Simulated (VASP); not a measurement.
Consider the following.

```yaml
crystal:
  lattice:
    - [5.41321, 0.00000, 0.00000]
    - [0.00000, 5.62230, 0.00000]
    - [0.00000, 0.00000, 12.30059]
  atoms:
    - { symbol: Te, position: [0.52298, 0.12026, 0.38355] }
    - { symbol: Te, position: [0.47702, 0.87974, 0.61645] }
    - { symbol: Te, position: [0.97702, 0.87974, 0.88355] }
    - { symbol: Te, position: [0.02298, 0.12026, 0.11645] }
    - { symbol: Te, position: [0.02298, 0.37974, 0.61645] }
    - { symbol: Te, position: [0.97702, 0.62026, 0.38355] }
    - { symbol: Te, position: [0.47702, 0.62026, 0.11645] }
    - { symbol: Te, position: [0.52298, 0.37974, 0.88355] }
    - { symbol: O, position: [0.72067, 0.41193, 0.33484] }
    - { symbol: O, position: [0.27933, 0.58807, 0.66516] }
    - { symbol: O, position: [0.77933, 0.58807, 0.83484] }
    - { symbol: O, position: [0.22067, 0.41193, 0.16516] }
    - { symbol: O, position: [0.22067, 0.08807, 0.66516] }
    - { symbol: O, position: [0.77933, 0.91193, 0.33484] }
    - { symbol: O, position: [0.27933, 0.91193, 0.16516] }
    - { symbol: O, position: [0.72067, 0.08807, 0.83484] }
    - { symbol: O, position: [0.35838, 0.66605, 0.97254] }
    - { symbol: O, position: [0.64162, 0.33395, 0.02746] }
    - { symbol: O, position: [0.14162, 0.33395, 0.47254] }
    - { symbol: O, position: [0.85838, 0.66605, 0.52746] }
    - { symbol: O, position: [0.85838, 0.83395, 0.02746] }
    - { symbol: O, position: [0.14162, 0.16605, 0.97254] }
    - { symbol: O, position: [0.64162, 0.16605, 0.52746] }
    - { symbol: O, position: [0.35838, 0.83395, 0.47254] }
```

Computed with PBEsol GGA, VASP's PBE PAW potentials (set 64) (plane waves; VASP 6.6.1). Settings: LREAL = Auto, 400 eV cut-off, 3×3×1 Γ-centred mesh shifted by (0.5, 0.5, 0.5), Gaussian smearing of 0.010 eV, potentials Te O.

At this cut-off the stress carries a Pulay error, which pulls relaxed volumes low.

Problem. Give the force on each atom (eV/Å).

Solution. 
| atom | Fx | Fy | Fz |
|---|---|---|---|
| Te1 | -0.490 | 0.126 | -0.159 |
| Te2 | 0.490 | -0.126 | 0.159 |
| Te3 | 0.490 | -0.126 | -0.159 |
| Te4 | -0.490 | 0.126 | 0.159 |
| Te5 | -0.490 | -0.126 | 0.159 |
| Te6 | 0.490 | 0.126 | -0.159 |
| Te7 | 0.490 | 0.126 | 0.159 |
| Te8 | -0.490 | -0.126 | -0.159 |
| O9 | -0.234 | -0.107 | -0.262 |
| O10 | 0.234 | 0.107 | 0.262 |
| O11 | 0.234 | 0.107 | -0.262 |
| O12 | -0.234 | -0.107 | 0.262 |
| O13 | -0.234 | 0.107 | 0.262 |
| O14 | 0.234 | -0.107 | -0.262 |
| O15 | 0.234 | -0.107 | 0.262 |
| O16 | -0.234 | 0.107 | -0.262 |
| O17 | -0.277 | 0.173 | -0.467 |
| O18 | 0.277 | -0.173 | 0.467 |
| O19 | 0.277 | -0.173 | -0.467 |
| O20 | -0.277 | 0.173 | 0.467 |
| O21 | -0.277 | -0.173 | 0.467 |
| O22 | 0.277 | 0.173 | -0.467 |
| O23 | 0.277 | 0.173 | 0.467 |
| O24 | -0.277 | -0.173 | -0.467 |

Problem. Give the stress tensor in GPa (positive for a compressed cell).

Solution. 
```
-2.59   0.00   0.00
 0.00  -2.25   0.00
 0.00   0.00  -1.80
```
The pressure is its mean diagonal, -2.21 GPa.

The structure comes from a computed database's TeO2 entry; how it stands against other phases isn't given here. The cell was not relaxed at this level. The k-mesh is coarse (spacing up to 0.51 per Å, 2π included), so the numbers may not be converged in it.
